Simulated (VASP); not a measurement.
# LuSb (F-43m) in VASP: settings compared

LuSb is run at these levels: PBEsol, HSE06; tasks: single point.

Program: VASP 6.6.1. These are calculated values, not measurements. Logs are shortened: lines on timing, memory, paths and dates and some standing lists are left out, and cuts for length are marked.

### Step 1. The cell of the first run

It takes space group F-43m (No. 216, cubic). The conventional cell has a = 6.804 Å, b = 6.804 Å, c = 6.804 Å, α = 90.00°, β = 90.00°, γ = 90.00°. Lu (site symmetry -43m) has 4 Sb at 2.95 Å within 3.9 Å. Within 3.9 Å of Sb (site symmetry -43m) lie 4 Lu at 2.95 Å.

### Step 2. Single point, PBEsol

INCAR reads:

```
SYSTEM = LuSb
PREC = Accurate ; ENCUT = 520
EDIFF = 1E-7 ; ISMEAR = 0
SIGMA = 0.01 ; LREAL = .FALSE.
LASPH = .TRUE. ; NELM = 100
ALGO = Normal ; ISIF = 2
LWAVE = .FALSE. ; LCHARG = .FALSE.
GGA = PS ; NBANDS = 22
```

KPOINTS reads:

```
regular mesh
0
G
  4 4 4
  0 0 0
```

POSCAR reads:

```
LuSb
1.0
    0.0000000000      3.4020389083      3.4020389083
    3.4020389083      0.0000000000      3.4020389083
    3.4020389083      3.4020389083      0.0000000000
Lu Sb
1 1
Direct
    0.0000000000      0.0000000000      0.0000000000
    0.2500000000      0.2500000000      0.2500000000
```

Potentials or basis: VASP PAW PBE potentials, release 64 (Lu, Sb).

The run is started by

```bash
cat potpaw_PBE.64/Lu/POTCAR potpaw_PBE.64/Sb/POTCAR > POTCAR
mpirun -np 1 vasp_std > vasp.out
```

OUTCAR:

```text
SYSTEM = LuSb
   PREC = Accurate
   ENCUT = 520
   EDIFF = 1E-7
   ISMEAR = 0
   LREAL = .FALSE.
   LASPH = .TRUE.
   NELM = 100
   ISIF = 2
   GGA = PS

 ion  position               nearest neighbor table
   1  0.000  0.000  0.000-   2 2.95   2 2.95   2 2.95   2 2.95
   2  0.250  0.250  0.250-   1 2.95   1 2.95   1 2.95   1 2.95

  LATTYP: Found a face centered cubic cell.
 ALAT       =     6.8040778166

  Lattice vectors:

 A1 = (   0.0000000000,   3.4020389083,   3.4020389083)
 A2 = (   3.4020389083,   0.0000000000,   3.4020389083)
 A3 = (   3.4020389083,   3.4020389083,   0.0000000000)

Analysis of symmetry for initial positions (statically):
=====================================================================
 Subroutine PRICEL returns:
 Original cell was already a primitive cell.

 Routine SETGRP: Setting up the symmetry group for a
 face centered cubic supercell.

 Subroutine GETGRP returns: Found 24 space group operations
 (whereof 24 operations were pure point group operations)
 out of a pool of 48 trial point group operations.

The static configuration has the point symmetry T_d .

Analysis of symmetry for dynamics (positions and initial velocities):
=====================================================================
 Subroutine PRICEL returns:
 Original cell was already a primitive cell.

 Routine SETGRP: Setting up the symmetry group for a
 face centered cubic supercell.

 Subroutine GETGRP returns: Found 24 space group operations
 (whereof 24 operations were pure point group operations)
 out of a pool of 48 trial point group operations.

The dynamic configuration has the point symmetry T_d .

 Subroutine INISYM returns: Found 24 space group operations
 (whereof 24 operations are pure point group operations),
 and found     1 'primitive' translations

----------------------------------------------------------------------------------------

                                     Primitive cell

  volume of cell :      78.7495

  direct lattice vectors                    reciprocal lattice vectors
     0.000000000  3.402038908  3.402038908    -0.146970688  0.146970688  0.146970688
     3.402038908  0.000000000  3.402038908     0.146970688 -0.146970688  0.146970688
     3.402038908  3.402038908  0.000000000     0.146970688  0.146970688 -0.146970688

  length of vectors
     4.811209564  4.811209564  4.811209564     0.254560699  0.254560699  0.254560699

  position of ions in fractional coordinates (direct lattice)
     0.000000000  0.000000000  0.000000000
     0.250000000  0.250000000  0.250000000

  ion indices of the primitive-cell ions
   primitive index   ion index
                 1           1
                 2           2

----------------------------------------------------------------------------------------

 KPOINTS: regular mesh

Automatic generation of k-mesh.
 Grid dimensions read from file:
 generate k-points for:    4    4    4

 Generating k-lattice:

  Cartesian coordinates                     Fractional coordinates (reciprocal lattice)
    -0.036742672  0.036742672  0.036742672     0.250000000  0.000000000  0.000000000
     0.036742672 -0.036742672  0.036742672     0.000000000  0.250000000  0.000000000
     0.036742672  0.036742672 -0.036742672     0.000000000  0.000000000  0.250000000

  Length of vectors
     0.063640175  0.063640175  0.063640175

  Shift w.r.t. Gamma in fractional coordinates (k-lattice)
     0.000000000  0.000000000  0.000000000

 Subroutine IBZKPT returns following result:
 ===========================================

 Found      8 irreducible k-points:

 Following reciprocal coordinates:
            Coordinates               Weight
  0.000000  0.000000  0.000000      1.000000
  0.250000  0.000000  0.000000      8.000000
  0.500000  0.000000  0.000000      4.000000
  0.250000  0.250000  0.000000      6.000000
  0.500000  0.250000  0.000000     24.000000
 -0.250000  0.250000  0.000000     12.000000
  0.500000  0.500000  0.000000      3.000000
 -0.250000  0.500000  0.250000      6.000000
   k-points           NKPTS =      8   k-points in BZ     NKDIM =      8   number of bands    NBANDS=     22
   number of dos      NEDOS =    301   number of ions     NIONS =      2
   total plane-waves  NPLWV =  46656
   dimension x,y,z NGX =    36 NGY =   36 NGZ =   36
   dimension x,y,z NGXF=    72 NGYF=   72 NGZF=   72
   ions per type =               1   1
   NGX,Y,Z   is equivalent  to a cutoff of  12.44, 12.44, 12.44 a.u.
   NGXF,Y,Z  is equivalent  to a cutoff of  24.88, 24.88, 24.88 a.u.
 SYSTEM =  LuSb
   PREC   = accura    normal or accurate (medium, high low for compatibility)
   ISTART =      0    job   : 0-new  1-cont  2-samecut
   ICHARG =      2    charge: 1-file 2-atom 10-const
   ISPIN  =      1    spin polarized calculation?
   LNONCOLLINEAR =      F non collinear calculations
   LSORBIT =      F    spin-orbit coupling
   LASPH  =      T    aspherical Exc in radial PAW
   ENCUT  =  520.0 eV  38.22 Ry    6.18 a.u.   8.95  8.95  8.95*2*pi/ulx,y,z
   NELM   =    100;   NELMIN=  2; NELMDL= -5     # of ELM steps
   EDIFF  = 0.1E-06   stopping-criterion for ELM
   LREAL  =      F    real-space projection
   EDIFFG = 0.1E-05   stopping-criterion for IOM
   NSW    =      0    number of steps for IOM
   IBRION =     -1    ionic relax: 0-MD 1-quasi-New 2-CG
   NFREE  =      0    steps in history (QN), initial steepest desc. (CG)
   ISIF   =      2    stress and relaxation
   ISYM   =      2    0-nonsym 1-usesym 2-fastsym
   POTIM  = 0.5000    time-step for ionic-motion
   TEBEG  =    0.0;   TEEND  =   0.0 temperature during run
   PSTRESS=    0.0 pullay stress
   NELECT =      30.0000    total number of electrons
   NUPDOWN=      -1.0000    fix difference up-down
   EMIN   =  10.00;   EMAX   =-10.00  energy-range for DOS
   EFERMI =   0.00;   METHOD = LEGACY
   ISMEAR =     0;   SIGMA  =   0.01  broadening in eV -4-tet -1-fermi 0-gaus
   EFERMI_NEDOS =   21; number of points for ismear=-14 and -15
   IALGO  =     38    algorithm
   IMIX   =      4    mixing-type and parameters
     AMIX     =   0.40;   BMIX     =  1.00
     AMIX_MAG =   1.60;   BMIX_MAG =  1.00
  volume/ion in A,a.u.               =      39.37       265.71
  Fermi-wavevector in a.u.,A,eV,Ry     =   1.186768  2.242667 19.162707  1.408419
  Thomas-Fermi vector in A             =   2.322934
   LORBIT       =      0    0 simple, 1 ext, 2 COOP (PROOUT), +10 PAW based schemes
   GGA     = PS    functional components
   LHFCALC =     F    Hartree Fock is set to
   AEXX    =    0.0000 exact exchange contribution
   IVDW    =     0    specifies the selected vdW correction
   LEPSILON=     F    determine dielectric tensor
   LRPA    =     F    only Hartree local field effects (RPA)
 non-spin polarized calculation
 Gauss-broadening in eV      SIGMA  =   0.01
  energy-cutoff  :      520.00
  volume of cell :       78.75
 maximum number of plane-waves:      2148
   NGX = 17   NGY = 17   NGZ = 17

 number of electron      30.0000005 magnetization

 Free energy of the ion-electron system (eV)
  ---------------------------------------------------
  ext. energy  EPLUGINS =         0.00000000
  ---------------------------------------------------
  free energy    TOTEN  =       -10.33694537 eV

  energy without entropy =      -10.33694537  energy(sigma->0) =      -10.33694537

 E-fermi :   1.4144     XC(G=0):  -8.6446

 val. band max:        1.2908171547   @ k =   0.5000   0.5000   0.0000
 cond. band min:       2.7563773677   @ k =   0.5000   0.5000   0.0000
 fundamental gap:      1.4655602130
 Fermi energy:         1.4144478082

 k-point     1 :       0.0000    0.0000    0.0000
  band No.  band energies     occupation
      1     -54.5952      2.00000
      2     -25.2370      2.00000
      3     -25.2370      2.00000
      4     -25.2370      2.00000
      5      -6.9170      2.00000
      6      -3.2262      2.00000
[... 14 lines left out ...]
     21       7.9572      0.00000
     22       8.5180      0.00000

 k-point     2 :       0.2500    0.0000    0.0000
  band No.  band energies     occupation
      1     -54.5951      2.00000
      2     -25.2466      2.00000
      3     -25.2385      2.00000
      4     -25.2385      2.00000
      5      -6.5865      2.00000
      6      -3.2249      2.00000
[... 14 lines left out ...]
     21       7.2230      0.00000
     22       8.2358      0.00000

 k-point     3 :       0.5000    0.0000    0.0000
  band No.  band energies     occupation
      1     -54.5949      2.00000
      2     -25.2561      2.00000
      3     -25.2400      2.00000
      4     -25.2400      2.00000
      5      -6.2007      2.00000
      6      -3.2236      2.00000
[... 14 lines left out ...]
     21       6.0541      0.00000
     22      10.1683      0.00000

 k-point     4 :       0.2500    0.2500    0.0000
  band No.  band energies     occupation
      1     -54.5950      2.00000
      2     -25.2468      2.00000
      3     -25.2405      2.00000
      4     -25.2405      2.00000
      5      -6.4727      2.00000
      6      -3.2255      2.00000
[... 14 lines left out ...]
     21       6.3958      0.00000
     22       8.4534      0.00000

 k-point     5 :       0.5000    0.2500    0.0000
  band No.  band energies     occupation
      1     -54.5949      2.00000
      2     -25.2540      2.00000
      3     -25.2442      2.00000
      4     -25.2419      2.00000
      5      -6.0795      2.00000
      6      -3.2278      2.00000
[... 14 lines left out ...]
     21       7.6250      0.00000
     22       9.1573      0.00000

 k-point     6 :      -0.2500    0.2500    0.0000
  band No.  band energies     occupation
      1     -54.5949      2.00000
      2     -25.2517      2.00000
      3     -25.2443      2.00000
      4     -25.2400      2.00000
      5      -6.2139      2.00000
      6      -3.2274      2.00000
[... 14 lines left out ...]
     21       7.1550      0.00000
     22       8.2055      0.00000

 k-point     7 :       0.5000    0.5000    0.0000
  band No.  band energies     occupation
      1     -54.5949      2.00000
      2     -25.2564      2.00000
      3     -25.2439      2.00000
      4     -25.2439      2.00000
      5      -5.9415      2.00000
      6      -3.2255      2.00000
[... 14 lines left out ...]
     21       8.9497      0.00000
     22       9.2687      0.00000

 k-point     8 :      -0.2500    0.5000    0.2500
  band No.  band energies     occupation
      1     -54.5949      2.00000
      2     -25.2538      2.00000
      3     -25.2465      2.00000
      4     -25.2439      2.00000
      5      -5.9418      2.00000
      6      -3.2318      2.00000
[... 14 lines left out ...]
     21       8.9650      0.00000
     22       9.4136      0.00000

------------------------ aborting loop because EDIFF is reached ----------------------------------------

  FORCE on cell =-STRESS in cart. coord.  units (eV):
  Direction    XX          YY          ZZ          XY          YZ          ZX
  --------------------------------------------------------------------------------------
  -------------------------------------------------------------------------------------
  Total       -0.4527522     -0.4527522     -0.4527522      0.0000000      0.0000000      0.0000000
  in kB       -9.2113499     -9.2113499     -9.2113499      0.0000000      0.0000000      0.0000000
  external PRESSURE =      -9.2113499 kB  Pullay stress =       0.0000000 kB

 VOLUME and BASIS-vectors are now :
 -----------------------------------------------------------------------------
  energy-cutoff  :      520.00
  volume of cell :       78.75
      direct lattice vectors                 reciprocal lattice vectors
     0.000000000  3.402038908  3.402038908    -0.146970688  0.146970688  0.146970688
     3.402038908  0.000000000  3.402038908     0.146970688 -0.146970688  0.146970688
     3.402038908  3.402038908  0.000000000     0.146970688  0.146970688 -0.146970688

 POSITION                                       TOTAL-FORCE (eV/Angst)
 -----------------------------------------------------------------------------------
      0.00000      0.00000      0.00000         0.000000      0.000000      0.000000
      1.70102      1.70102      1.70102        -0.000000     -0.000000     -0.000000
 -----------------------------------------------------------------------------------
    total drift:                                0.000000      0.000000      0.000000

  FREE ENERGIE OF THE ION-ELECTRON SYSTEM (eV)
  ---------------------------------------------------
  free  energy   TOTEN  =       -10.3369453672 eV

  energy  without entropy=      -10.3369453672  energy(sigma->0) =      -10.33694537
```

Wall time 19 s (1 thread of Intel Xeon Platinum 8488C (Sapphire Rapids), shared host); peak memory 0.21 GiB.

What came out:

```
Free energy            : -10.3369 eV
Pressure               : -0.9 GPa
Band gap on the k mesh : 1.47 eV
```

Caveat: the structure was generated, so it needn't be the stable form of LuSb; the PAW data sets were made with another functional, which shifts forces and pressure a little; spin-orbit coupling is left out, which moves the levels of the heavy elements.

### Step 3. Single point, HSE06

POSCAR is that of step 2.

INCAR.step1 reads:

```
  PREC = Accurate
  ENCUT = 520
  EDIFF = 1E-5
  ISMEAR = 0
  SIGMA = 0.01
  LREAL = False
  LASPH = True
  NELM = 100
  ALGO = Normal
  ISIF = 2
  LWAVE = True
  NBANDS = 22
  GGA = PE
```

INCAR.step2 reads:

```
  PREC = Accurate
  ENCUT = 520
  EDIFF = 1E-7
  ISMEAR = 0
  SIGMA = 0.01
  LREAL = False
  LASPH = True
  NELM = 100
  ALGO = Normal
  ISIF = 2
  LWAVE = False
  LCHARG = True
  GGA = PE
  LHFCALC = True
  HFSCREEN = 0.2079
  PRECFOCK = Normal
  LELF = True
  LVHAR = True
  NBANDS = 22
  ISTART = 1
```

KPOINTS reads:

```
Automatic mesh
0
Gamma
  4 4 4
```

Potentials or basis: VASP PAW PBE potentials, release 64 (Lu, Sb).

The run is started by

```bash
cat potpaw_PBE.64/Lu/POTCAR potpaw_PBE.64/Sb/POTCAR > POTCAR
cp INCAR.step1 INCAR
mpirun -np 1 vasp_std > vasp.out
cp INCAR.step2 INCAR
mpirun -np 1 vasp_std > vasp.out
```

Wall time 40 min (1 thread of Intel Xeon Platinum 8488C (Sapphire Rapids), shared host); peak memory 0.32 GiB.

The run converged. Its results:

```
Free energy            : -11.5265 eV
Pressure               : 0.4 GPa
Band gap on the k mesh : 2.25 eV
```

Levels at points of the mesh, in eV from the valence-band top:
| k point | band 13 | band 14 | band 15 | band 16 | band 17 | band 18 |
| --- | --- | --- | --- | --- | --- | --- |
| (0.00, 0.00, 0.00) | -0.34 | -0.34 | -0.34 | 3.62 | 4.24 | 4.24 |
| (0.50, 0.00, 0.00) | -2.24 | -0.12 | -0.12 | 3.71 | 4.46 | 4.46 |
| (0.50, 0.50, 0.00) | -2.37 | 0.00 | 0.00 | 2.25 | 3.33 | 5.08 |

Caveat: the structure was generated, so it needn't be the stable form of LuSb; the PAW data sets were made with another functional, which shifts forces and pressure a little; spin-orbit coupling is left out, which moves the levels of the heavy elements. A k mesh can miss the band edges.
